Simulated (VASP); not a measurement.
# V in VASP: further runs

The runs below take V through single point, with LDA.

All numbers are computed with VASP 6.6.1; they aren't measurements. Logs are shortened: lines on timing, memory, paths and dates and some standing lists are left out, and cuts for length are marked.

### Step 1. The slab as given

The cell holds a slab with vacuum, 1 atom: a = 2.542 Å, b = 2.542 Å, c = 14.000 Å, α = 90.00°, β = 90.00°, γ = 120.00°.

The cell was built by a generator and needn't be a form met in nature.

### Step 2. Single point, LDA

Input file INCAR:

```
PREC = Accurate
ENCUT = 520
EDIFF = 1E-7
ISMEAR = -1
SIGMA = 0.05
LREAL = False
LASPH = True
NELM = 80
ALGO = Normal
ISIF = 2
LWAVE = False
LCHARG = False
GGA = CA
NBANDS = 12
```

Input file KPOINTS:

```
Automatic mesh
0
Gamma
  12 12 1
```

Input file POSCAR:

```
V
1.0
    2.5424712400      0.0000000000      0.0000000000
   -1.2712356200      2.2018446000      0.0000000000
    0.0000000000      0.0000000000     14.0000000000
V
1
Direct
    0.0000000000      0.0000000000      0.5000000000
```

Potentials or basis: VASP PAW LDA potentials, release 64 (V_sv).

Started as:

```sh
$ cat potpaw_LDA.64/V_sv/POTCAR > POTCAR
$ mpirun -np 1 vasp_std > vasp.out
```

OUTCAR:

```text
PREC = Accurate
   ENCUT = 520
   EDIFF = 1E-7
   ISMEAR = -1
   LREAL = False
   LASPH = True
   NELM = 80
   ISIF = 2
   GGA = CA

 ion  position               nearest neighbor table
   1  0.000  0.000  0.500-

  LATTYP: Found a hexagonal cell.
 ALAT       =     2.5424712400
 C/A-ratio  =     5.5064536345

  Lattice vectors:

 A1 = (   2.5424712400,   0.0000000000,   0.0000000000)
 A2 = (  -1.2712356200,   2.2018446000,   0.0000000000)
 A3 = (   0.0000000000,   0.0000000000,  14.0000000000)

Analysis of symmetry for initial positions (statically):
=====================================================================
 Subroutine PRICEL returns:
 Original cell was already a primitive cell.

 Routine SETGRP: Setting up the symmetry group for a
 hexagonal supercell.

 Subroutine GETGRP returns: Found 24 space group operations
 (whereof 24 operations were pure point group operations)
 out of a pool of 24 trial point group operations.

The static configuration has the point symmetry D_6h.

Analysis of symmetry for dynamics (positions and initial velocities):
=====================================================================
 Subroutine PRICEL returns:
 Original cell was already a primitive cell.

 Routine SETGRP: Setting up the symmetry group for a
 hexagonal supercell.

 Subroutine GETGRP returns: Found 24 space group operations
 (whereof 24 operations were pure point group operations)
 out of a pool of 24 trial point group operations.

The dynamic configuration has the point symmetry D_6h.

 Subroutine INISYM returns: Found 24 space group operations
 (whereof 24 operations are pure point group operations),
 and found     1 'primitive' translations

----------------------------------------------------------------------------------------

                                     Primitive cell

  volume of cell :      78.3738

  direct lattice vectors                    reciprocal lattice vectors
     2.542471240  0.000000000  0.000000000     0.393318117  0.227082329  0.000000000
    -1.271235620  2.201844600  0.000000000     0.000000000  0.454164658  0.000000000
     0.000000000  0.000000000 14.000000000     0.000000000  0.000000000  0.071428571

  length of vectors
     2.542471240  2.542471169 14.000000000     0.454164645  0.454164658  0.071428571

  position of ions in fractional coordinates (direct lattice)
     0.000000000  0.000000000  0.500000000

  ion indices of the primitive-cell ions
   primitive index   ion index
                 1           1

----------------------------------------------------------------------------------------

 KPOINTS: Automatic mesh

Automatic generation of k-mesh.
 Grid dimensions read from file:
 generate k-points for:   12   12    1

 Generating k-lattice:

  Cartesian coordinates                     Fractional coordinates (reciprocal lattice)
     0.032776510  0.018923527  0.000000000     0.083333333 -0.000000000  0.000000000
     0.000000000  0.037847055  0.000000000     0.000000000  0.083333333  0.000000000
     0.000000000  0.000000000  0.071428571     0.000000000  0.000000000  1.000000000

  Length of vectors
     0.037847054  0.037847055  0.071428571

  Shift w.r.t. Gamma in fractional coordinates (k-lattice)
     0.000000000  0.000000000  0.000000000

 Subroutine IBZKPT returns following result:
 ===========================================

 Found     19 irreducible k-points:

 Following reciprocal coordinates:
            Coordinates               Weight
  0.000000  0.000000  0.000000      1.000000
  0.083333 -0.000000  0.000000      6.000000
  0.166667  0.000000  0.000000      6.000000
  0.250000  0.000000  0.000000      6.000000
  0.333333  0.000000  0.000000      6.000000
  0.416667  0.000000  0.000000      6.000000
[... 11 lines left out ...]
  0.333333  0.250000  0.000000     12.000000
  0.333333  0.333333  0.000000      2.000000
   k-points           NKPTS =     19   k-points in BZ     NKDIM =     19   number of bands    NBANDS=     12
   number of dos      NEDOS =    301   number of ions     NIONS =      1
   total plane-waves  NPLWV =  43200
   dimension x,y,z NGX =    20 NGY =   20 NGZ =  108
   dimension x,y,z NGXF=    40 NGYF=   40 NGZF=  216
   ions per type =               1
   NGX,Y,Z   is equivalent  to a cutoff of  13.08, 13.08, 12.82 a.u.
   NGXF,Y,Z  is equivalent  to a cutoff of  26.16, 26.16, 25.65 a.u.
 SYSTEM =  unknown system
   PREC   = accura    normal or accurate (medium, high low for compatibility)
   ISTART =      0    job   : 0-new  1-cont  2-samecut
   ICHARG =      2    charge: 1-file 2-atom 10-const
   ISPIN  =      1    spin polarized calculation?
   LNONCOLLINEAR =      F non collinear calculations
   LSORBIT =      F    spin-orbit coupling
   LASPH  =      T    aspherical Exc in radial PAW
   ENCUT  =  520.0 eV  38.22 Ry    6.18 a.u.   4.73  4.73 26.03*2*pi/ulx,y,z
   NELM   =     80;   NELMIN=  2; NELMDL= -5     # of ELM steps
   EDIFF  = 0.1E-06   stopping-criterion for ELM
   LREAL  =      F    real-space projection
   EDIFFG = 0.1E-05   stopping-criterion for IOM
   NSW    =      0    number of steps for IOM
   IBRION =     -1    ionic relax: 0-MD 1-quasi-New 2-CG
   NFREE  =      0    steps in history (QN), initial steepest desc. (CG)
   ISIF   =      2    stress and relaxation
   ISYM   =      2    0-nonsym 1-usesym 2-fastsym
   POTIM  = 0.5000    time-step for ionic-motion
   TEBEG  =    0.0;   TEEND  =   0.0 temperature during run
   PSTRESS=    0.0 pullay stress
   NELECT =      13.0000    total number of electrons
   NUPDOWN=      -1.0000    fix difference up-down
   EMIN   =  10.00;   EMAX   =-10.00  energy-range for DOS
   EFERMI =   0.00;   METHOD = LEGACY
   ISMEAR =    -1;   SIGMA  =   0.05  broadening in eV -4-tet -1-fermi 0-gaus
   EFERMI_NEDOS =   21; number of points for ismear=-14 and -15
   IALGO  =     38    algorithm
   IMIX   =      4    mixing-type and parameters
     AMIX     =   0.40;   BMIX     =  1.00
     AMIX_MAG =   1.60;   BMIX_MAG =  1.00
  volume/ion in A,a.u.               =      78.37       528.89
  Fermi-wavevector in a.u.,A,eV,Ry     =   0.899496  1.699800 11.008369  0.809092
  Thomas-Fermi vector in A             =   2.022336
   LORBIT       =      0    0 simple, 1 ext, 2 COOP (PROOUT), +10 PAW based schemes
   GGA     = CA    functional components
   LHFCALC =     F    Hartree Fock is set to
   AEXX    =    0.0000 exact exchange contribution
   IVDW    =     0    specifies the selected vdW correction
   LEPSILON=     F    determine dielectric tensor
   LRPA    =     F    only Hartree local field effects (RPA)
 non-spin polarized calculation
  energy-cutoff  :      520.00
  volume of cell :       78.37
 maximum number of plane-waves:      2128
 NGX is ok and might be reduce to    20
   NGX =  9   NGY =  9   NGZ = 53

 number of electron      13.0000003 magnetization

 Free energy of the ion-electron system (eV)
  ---------------------------------------------------
  ext. energy  EPLUGINS =         0.00000000
  ---------------------------------------------------
  free energy    TOTEN  =        -7.59603840 eV

  energy without entropy =       -7.57591673  energy(sigma->0) =       -7.58597756

 E-fermi :  -2.4767     XC(G=0):  -3.7370

 val. band max:       -2.4952987334   @ k =   0.1667   0.0833   0.0000
 cond. band min:      -2.4557765882   @ k =   0.0833   0.0833   0.0000
 fundamental gap:      0.0395221452
 Fermi energy:        -2.4766919660

 k-point     1 :       0.0000    0.0000    0.0000
  band No.  band energies     occupation
      1     -65.7248      2.00000
      2     -40.1071      2.00000
      3     -39.2912      2.00000
      4     -39.2912      2.00000
      5      -6.9463      2.00000
      6      -3.3369      2.00000
      7      -2.1067      0.00122
      8      -1.9038      0.00002
      9      -1.9038      0.00002
     10       0.0849      0.00000
     11       0.0849      0.00000
     12       2.1838      0.00000

 k-point     2 :       0.0833   -0.0000    0.0000
  band No.  band energies     occupation
      1     -65.7103      2.00000
      2     -40.0959      2.00000
      3     -39.3660      2.00000
      4     -39.3078      2.00000
      5      -6.6655      2.00000
      6      -3.2103      2.00000
      7      -2.2264      0.01331
      8      -2.0710      0.00060
      9      -1.7187      0.00000
     10       0.0390      0.00000
     11       0.2060      0.00000
     12       2.3851      0.00000

 k-point     3 :       0.1667    0.0000    0.0000
  band No.  band energies     occupation
      1     -65.6705      2.00000
      2     -40.0652      2.00000
      3     -39.5678      2.00000
      4     -39.3530      2.00000
      5      -5.8978      2.00000
      6      -2.8857      1.99944
      7      -2.5692      1.72843
      8      -2.4083      0.40603
      9      -1.1917      0.00000
     10      -0.0849      0.00000
     11       0.6696      0.00000
     12       2.9881      0.00000
[... 211 lines left out ...]
 k-point    18 :       0.3333    0.2500    0.0000
  band No.  band energies     occupation
      1     -65.4840      2.00000
      2     -40.1707      2.00000
      3     -39.9224      2.00000
      4     -39.8617      2.00000
      5      -3.4458      2.00000
      6      -3.1385      2.00000
      7      -2.0881      0.00084
      8      -1.9368      0.00004
      9      -0.9621      0.00000
     10       4.6796      0.00000
     11       6.9989      0.00000
     12       7.5156      0.00000

 k-point    19 :       0.3333    0.3333    0.0000
  band No.  band energies     occupation
      1     -65.4765      2.00000
      2     -40.0392      2.00000
      3     -40.0392      2.00000
      4     -39.9167      2.00000
      5      -2.7138      1.98271
      6      -2.7138      1.98271
      7      -2.6097      1.86921
      8      -2.6097      1.86921
      9      -0.9199      0.00000
     10       6.6595      0.00000
     11       6.6595      0.00000
     12       7.9188      0.00000

------------------------ aborting loop because EDIFF is reached ----------------------------------------

  FORCE on cell =-STRESS in cart. coord.  units (eV):
  Direction    XX          YY          ZZ          XY          YZ          ZX
  --------------------------------------------------------------------------------------
  -------------------------------------------------------------------------------------
  Total       -2.4478224     -2.4478222     -0.0054414      0.0000000     -0.0000000      0.0000000
  in kB      -50.0402811    -50.0402774     -0.1112369      0.0000000     -0.0000000      0.0000000
  external PRESSURE =     -33.3972651 kB  Pullay stress =       0.0000000 kB

 VOLUME and BASIS-vectors are now :
 -----------------------------------------------------------------------------
  energy-cutoff  :      520.00
  volume of cell :       78.37
      direct lattice vectors                 reciprocal lattice vectors
     2.542471240  0.000000000  0.000000000     0.393318117  0.227082329  0.000000000
    -1.271235620  2.201844600  0.000000000     0.000000000  0.454164658  0.000000000
     0.000000000  0.000000000 14.000000000     0.000000000  0.000000000  0.071428571

 POSITION                                       TOTAL-FORCE (eV/Angst)
 -----------------------------------------------------------------------------------
      0.00000      0.00000      7.00000         0.000000      0.000000      0.000000
 -----------------------------------------------------------------------------------
    total drift:                               -0.000000     -0.000000      0.000000

  FREE ENERGIE OF THE ION-ELECTRON SYSTEM (eV)
  ---------------------------------------------------
  free  energy   TOTEN  =        -7.5960384002 eV

  energy  without entropy=       -7.5759167277  energy(sigma->0) =       -7.58597756
```

Run time: 16 s. Hardware: 1 thread of AMD EPYC 9R45 (Zen 5), shared host; peak memory 0.13 GiB.

What came out:

```
Free energy            : -7.5960 eV
Band gap on the k mesh : none (metal or under the smearing width)
```

### Step 3. Single point, LDA

This run uses another cell than the first one, of 81.86 Å³/atom, 1.044 times its volume.

Input file INCAR:

```
ALGO = Normal
EDIFF = 1E-6
ENCUT = 520
ISIF = 2
ISMEAR = -1
LASPH = T
LCHARG = F
LREAL = F
LWAVE = F
NBANDS = 12
NELM = 80
PREC = Accurate
SIGMA = 0.05
```

Input file KPOINTS:

```
k-points
0
Gamma
  12 12 1
```

Input file POSCAR:

```
V
1.0
    2.5983564000      0.0000000000      0.0000000000
   -1.2991782000      2.2502425700      0.0000000000
    0.0000000000      0.0000000000     14.0000000000
V
1
Direct
    0.0000000000      0.0000000000      0.5000000000
```

Potentials or basis: VASP PAW LDA potentials, release 64 (V_sv).

Started as:

```sh
$ cat potpaw_LDA.64/V_sv/POTCAR > POTCAR
$ mpirun -np 1 vasp_std > vasp.out
```

Wall time 16 s (1 thread of AMD EPYC 9R45 (Zen 5), shared host); peak memory 0.13 GiB.

The run converged. Its results:

- Free energy: -7.4738 eV
- Band gap on the k mesh: none (metal or under the smearing width)

Levels at points of the mesh, in eV from the Fermi level:
```
           k point  band 2  band 3  band 4  band 5  band 6  band 7  band 8  band 9  band 10  band 11
(0.00, 0.00, 0.00)  -37.70  -36.96  -36.96   -4.43   -0.78    0.39    0.55    0.55     2.34     2.34
(0.50, 0.00, 0.00)  -37.85  -37.57  -37.16   -2.40   -1.23    1.26    1.74    3.09     3.63     7.76
```

### Step 4. Single point, LDA, collinear spin, typed start

Input file INCAR:

```
PREC = Accurate
ENCUT = 520
EDIFF = 1E-7
ISMEAR = -1
SIGMA = 0.05
LREAL = F
LASPH = T
NELM = 150
ALGO = Normal
ISIF = 2
LWAVE = F
LCHARG = F
ISPIN = 2
MAGMOM = 1.5
LORBIT = 11
LMAXMIX = 4
NBANDS = 16
```

Input file KPOINTS:

```
Automatic mesh
0
Gamma
  12 12 1
```

Input file POSCAR:

```
V
1.0
    2.5424712400      0.0000000000      0.0000000000
   -1.2712356200      2.2018446000      0.0000000000
    0.0000000000      0.0000000000     14.0000000000
V
1
Direct
    0.0000000000      0.0000000000      0.5000000000
```

Potentials or basis: VASP PAW LDA potentials, release 64 (V_sv).

Started as:

```sh
$ cat potpaw_LDA.64/V_sv/POTCAR > POTCAR
$ mpirun -np 1 vasp_std > vasp.out
```

OUTCAR:

```text
PREC = Accurate
   ENCUT = 520
   EDIFF = 1E-7
   ISMEAR = -1
   LREAL = F
   LASPH = T
   NELM = 150
   ISIF = 2
   ISPIN = 2
   LORBIT = 11

 ion  position               nearest neighbor table
   1  0.000  0.000  0.500-

  LATTYP: Found a hexagonal cell.
 ALAT       =     2.5424712400
 C/A-ratio  =     5.5064536345

  Lattice vectors:

 A1 = (   2.5424712400,   0.0000000000,   0.0000000000)
 A2 = (  -1.2712356200,   2.2018446000,   0.0000000000)
 A3 = (   0.0000000000,   0.0000000000,  14.0000000000)

Analysis of symmetry for initial positions (statically):
[... 922 lines left out ...]
  Total       -2.4477797     -2.4477795     -0.0054796      0.0000000     -0.0000000      0.0000000
  in kB      -50.0394085    -50.0394048     -0.1120185      0.0000000     -0.0000000      0.0000000
  external PRESSURE =     -33.3969439 kB  Pullay stress =       0.0000000 kB

 VOLUME and BASIS-vectors are now :
 -----------------------------------------------------------------------------
  energy-cutoff  :      520.00
  volume of cell :       78.37
      direct lattice vectors                 reciprocal lattice vectors
     2.542471240  0.000000000  0.000000000     0.393318117  0.227082329  0.000000000
    -1.271235620  2.201844600  0.000000000     0.000000000  0.454164658  0.000000000
     0.000000000  0.000000000 14.000000000     0.000000000  0.000000000  0.071428571

 POSITION                                       TOTAL-FORCE (eV/Angst)
 -----------------------------------------------------------------------------------
      0.00000      0.00000      7.00000         0.000000      0.000000      0.000000
 -----------------------------------------------------------------------------------
    total drift:                               -0.000000      0.000000      0.000000

  FREE ENERGIE OF THE ION-ELECTRON SYSTEM (eV)
  ---------------------------------------------------
  free  energy   TOTEN  =        -7.5960384405 eV

  energy  without entropy=       -7.5759167409  energy(sigma->0) =       -7.58597759

 total charge

# of ion       s       p       d       tot
------------------------------------------
    1        2.350   6.118   3.122  11.591

 magnetization (x)

# of ion       s       p       d       tot
------------------------------------------
    1        0.000   0.000   0.000   0.000
```

OSZICAR:

```text
N       E                     dE             d eps       ncg     rms          rms(c)
DAV:   1     0.980135827733E+02    0.98014E+02   -0.79934E+03  1512   0.642E+02
DAV:   2    -0.673273921998E+01   -0.10475E+03   -0.10099E+03  1392   0.215E+02
DAV:   3    -0.826605106446E+01   -0.15333E+01   -0.15283E+01  1416   0.336E+01
[... 16 lines left out ...]
DAV:  20    -0.759603008738E+01   -0.16521E-04   -0.24979E-07  1216   0.207E-03    0.737E-04
DAV:  21    -0.759603594772E+01   -0.58603E-05   -0.90657E-08  1168   0.888E-04    0.412E-04
DAV:  22    -0.759603784540E+01   -0.18977E-05   -0.27429E-08  1032   0.629E-04    0.237E-04
DAV:  23    -0.759603839650E+01   -0.55109E-06   -0.81870E-09  1032   0.288E-04    0.578E-05
DAV:  24    -0.759603844045E+01   -0.43959E-07   -0.72024E-10  1000   0.957E-05
   1 F= -.75960384E+01 E0= -.75859776E+01  d E =-.201217E-01  mag=     0.0000
```

It took 46 s on 1 thread of AMD EPYC 9R45 (Zen 5), shared host; peak memory 0.16 GiB.

What came out:

* Free energy: -7.5960 eV
* Band gap on the k mesh: none (metal or under the smearing width)
* Net moment: 0.00 μB per cell
* Valence electrons inside the program's atomic spheres: V 11.59

Levels at points of the mesh, in eV from the Fermi level:
Spin up:
| k point | band 4 | band 5 | band 6 | band 7 | band 8 | band 9 |
| --- | --- | --- | --- | --- | --- | --- |
| (0.00, 0.00, 0.00) | -36.81 | -4.47 | -0.86 | 0.37 | 0.57 | 0.57 |
| (0.50, 0.00, 0.00) | -37.06 | -2.58 | -1.35 | 1.40 | 1.91 | 3.41 |
Spin down:
```csv
k point,band 3,band 4,band 5,band 6,band 7,band 8,band 9,band 10
"(0.00, 0.00, 0.00)",-36.81,-36.81,-4.47,-0.86,0.37,0.57,0.57,2.56
"(0.50, 0.00, 0.00)",-37.46,-37.06,-2.58,-1.35,1.40,1.91,3.41,3.93
```

(Part 1 of 2 ends here.)
